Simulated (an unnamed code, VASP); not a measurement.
# Cross-check of ZnP2O6 (phosphate glass) between VASP and the unnamed code, part 2 of 2

Aim: how closely do two programs agree when they are given the same cell, functional and k mesh? Of the first pair: The structure shown is the start of the unnamed-code relaxation below; VASP solves that cell, so the two are compared at the walk's first step.

VASP 6.6.1 and the unnamed code.

So far. Step 3 (VASP: single point, PBE, start cell, pair 1): The run ends at a pressure of 3.48 GPa, with forces up to 4.1 eV/Å.

**5. The unnamed code: relaxation, PBE**

This run makes the geometry at which the two programs are then compared. The cell compared in this pair holds 479.70 Å³, against 448.26 Å³ for the pair before.

The structure compared here is the end of the unnamed-code relaxation.

This is the run of step 2 again, met here at its other cell.

**6. VASP: single point, PBE, relaxed cell, pair 2**

The same cell, functional, mesh and smearing now go to VASP, with its own data sets.

Contents of INCAR:

```
SYSTEM = ZnP2O6
PREC = Accurate
ENCUT = 600
EDIFF = 1E-06
NELM = 120
ISMEAR = -1
SIGMA = 0.05
LREAL = Auto
ALGO = Normal
GGA = PE
NBANDS = 144
LORBIT = 11
LWAVE = .FALSE.
LCHARG = .FALSE.
ISIF = 2
LASPH = .TRUE.
GGA_COMPAT = .FALSE.
EFERMI = MIDGAP
KPAR = 4
```

Contents of POSCAR:

```
ZnP2O6
1.0
    8.7245993939     -0.3604040322     -0.7685080650
   -0.3604040322      7.2775770896     -0.2549875681
   -0.7685080650     -0.2549875681      7.6494914526
P Zn O
8 4 24
Direct
    0.2619575974      0.7816427008      0.5130556945
    0.4604613892      0.6402024358      0.8340862805
    0.6176109191      0.0063809553      0.0201770704
    0.0012444723      0.3948855459      0.8605358294
    0.9330548562      0.8377772484      0.5837951193
    0.6448315875      0.3032992582      0.7816149360
    0.1407702110      0.1881277308      0.1642485660
    0.7302470351      0.5717999374      0.3047605548
    0.3672523938      0.5443231141      0.2262339685
    0.4698529565      0.1159255221      0.3696294269
    0.9070739524      0.2494524843      0.4337518852
    0.9396368251      0.8040822325      0.0329469867
    0.3522309287      0.6390524635      0.6479691338
    0.5856231818      0.5040505887      0.7956428123
    0.5201802402      0.9884110970      0.1594588277
    0.5519194726      0.8374852282      0.8641690029
    0.2158618815      0.6640445938      0.3407551061
    0.5761412635      0.6328389296      0.3450849280
    0.3770252463      0.5780401771      0.9731256259
    0.7286917922      0.3603454611      0.3036604588
    0.6158195912      0.2293682855      0.5927431499
    0.3188751726      0.2671232063      0.2235230154
    0.0479567069      0.2953391195      0.2729612599
    0.7899306344      0.0184872110      0.0568234945
    0.3662812071      0.9583340079      0.5233164178
    0.0445463448      0.5783234046      0.9634425081
    0.1243748163      0.9791625679      0.1533642604
    0.7810111698      0.6539687186      0.1456839404
    0.8176540212      0.3315051419      0.8761536455
    0.0133486545      0.3694770116      0.6692008585
    0.5588532392      0.1826345128      0.9059382990
    0.8897349698      0.9862462928      0.4623175091
    0.0943897143      0.2400817885      0.9573546511
    0.1212631430      0.8189541659      0.6081317331
    0.8975115144      0.8541214922      0.7661409654
    0.8618858982      0.6429593684      0.4836560781
```

Contents of KPOINTS:

```
Automatic mesh
0
Gamma
2 2 2
0 0 0
```

PAW data sets: P, Zn and O (PBE family, release 64).

Command:

```bash
$ mpirun -np 4 vasp_std
```

Log:

```text
[... set-up lines as in an earlier step ...]
 entering main loop
       N       E                     dE             d eps       ncg     rms          rms(c)
DAV:   1     0.306431350087E+04    0.30643E+04   -0.11706E+05  2304   0.190E+03
DAV:   2     0.215377667485E+03   -0.28489E+04   -0.26945E+04  2568   0.496E+02
DAV:   3    -0.246514886597E+03   -0.46189E+03   -0.45458E+03  2504   0.216E+02
DAV:   4    -0.271848893205E+03   -0.25334E+02   -0.25071E+02  2784   0.563E+01
[...]
DAV:  17    -0.237498419189E+03    0.64164E-06   -0.25128E-05  3376   0.444E-02    0.884E-03
DAV:  18    -0.237498419731E+03   -0.54196E-06   -0.15691E-05  2864   0.197E-02    0.554E-03
DAV:  19    -0.237498419652E+03    0.78839E-07   -0.33227E-06  2096   0.148E-02
   1 F= -.23749842E+03 E0= -.23749842E+03  d E =-.122083E-14
```

From OUTCAR (step 6):

```text
  Total       -1.7697543     -2.0520492     -2.2053225      0.0236554     -0.1334601     -0.0432063
  in kB       -5.9109511     -6.8538116     -7.3657420      0.0790086     -0.4457546     -0.1443083
  external PRESSURE =      -6.7101682 kB  Pullay stress =       0.0000000 kB

 POSITION                                       TOTAL-FORCE (eV/Angst)
 -----------------------------------------------------------------------------------
      1.60948      5.46323      3.52399         0.008509     -0.030381      0.039091
      3.14561      4.28049      5.86322         0.021592     -0.030793     -0.035580
      5.37060     -0.18130     -0.32192        -0.042283     -0.010731     -0.006250
     -0.79279      2.65394      6.48101         0.003300     -0.013011      0.015897
      7.38994      5.61185      3.53505         0.017164     -0.030115      0.019576
      4.91591      1.77558      5.40606         0.025343      0.059470     -0.010359
      1.03414      1.27650      1.10026         0.008864      0.003518     -0.000778
      5.93082      3.82042      1.62426        -0.000287     -0.016976      0.014404
      2.83409      3.77131      1.30954        -0.032191     -0.003669     -0.022151
      3.77344      0.58007      2.43683         0.022980      0.007363      0.023500
      7.49061      1.37790      2.55728        -0.002035      0.002642      0.017153
      7.88284      5.50472     -0.67512         0.000279     -0.001998     -0.000064
      2.34479      4.35858      4.52299         0.004517      0.085482      0.031268
      4.31621      3.25433      5.50768        -0.055585     -0.054948      0.038137
[...]
-----------------------------------------------------------------------------------
    total drift:                               -0.003043      0.017798      0.008404

  FREE ENERGIE OF THE ION-ELECTRON SYSTEM (eV)
  ---------------------------------------------------
  free  energy   TOTEN  =      -237.4984196521 eV

  energy  without entropy=     -237.4984196521  energy(sigma->0) =     -237.49841965

[... 1 part as in an earlier step ...]

[... 2 further parts left out ...]
[key lines of the parts left out:]
E-fermi :   2.7227
```

The run ends at a pressure of -0.67 GPa, with forces up to 0.15 eV/Å.

**7. Comparison**

What differs besides the data sets and the points named for the pairs above, as far as they apply: the cutoff is 420 eV in the unnamed code and 600 eV in VASP (PREC = Accurate, projectors in real space); the unnamed code's pressure holds a Pulay correction, VASP's none. Total energies have different zeros and are not compared.

Both answers:

```
              quantity  unnamed  VASP  difference
        pressure (GPa)    0.04  -0.67       +0.72
gap on the k mesh (eV)   3.565  3.536      +0.030
```

Forces on 7 of the 36 atoms, those with the largest forces and the largest differences (eV/Å; atoms numbered as in POSCAR):

```
atom         unnamed x, y, z            VASP x, y, z
 O15  -0.001, -0.001, -0.003   0.079, -0.004, -0.122
 O18    -0.003, 0.000, 0.000    0.120, -0.010, 0.002
 O19   -0.010, -0.002, 0.009    0.068, 0.038, -0.096
 O23    0.003, 0.001, -0.008   0.096, -0.049, -0.100
 O26    -0.002, 0.003, 0.000  -0.014, -0.095, -0.051
 O30  -0.005, -0.008, -0.004    -0.027, 0.001, 0.113
 O32   -0.001, 0.022, -0.013    0.027, -0.091, 0.061
```

The forces differ by 52 meV/Å r.m.s., where the r.m.s. force is 0.007 eV/Å in the unnamed code and 0.051 eV/Å in VASP: the atoms lie near their places of rest in the unnamed code, so a percentage would say little (all taken over all components). A gap on the mesh is an upper bound, since the band edges may lie between its points.

**8. Results**

```
r.m.s. force difference (single point, PBE, start cell, pair 1)   : 4.9 % of the r.m.s. force
r.m.s. force difference (single point, PBE, relaxed cell, pair 2) : 52 meV/Å
difference in pressure (single point, PBE, relaxed cell, pair 2)  : 0.72 GPa
```

What this shows: The r.m.s. force difference is 52 meV/Å (single point, PBE, relaxed cell, pair 2), beyond the 12 meV/Å picked in this series as the mark of a large difference. What causes the difference of the single point, PBE, start cell, pair 1 pair stays open here. What causes the difference of the single point, PBE, relaxed cell, pair 2 pair stays open here. How closely two codes agree says nothing of how well the functional describes the real material.

[Lines on the potential files, build, host, timing and source positions are cut from VASP's logs without a mark.]

[Logs are printed without paths, hosts, clocks, repeated set-up lines and the standing remarks that a program may print on its own settings, such as how far it seeks lower states.]

[Hosts, paths, dates, database ids (printed as entryN), source tags and the programs' standing remarks are cut or masked in the printed files.]

[VASP runs that did not converge can be left out without a line of their own.]
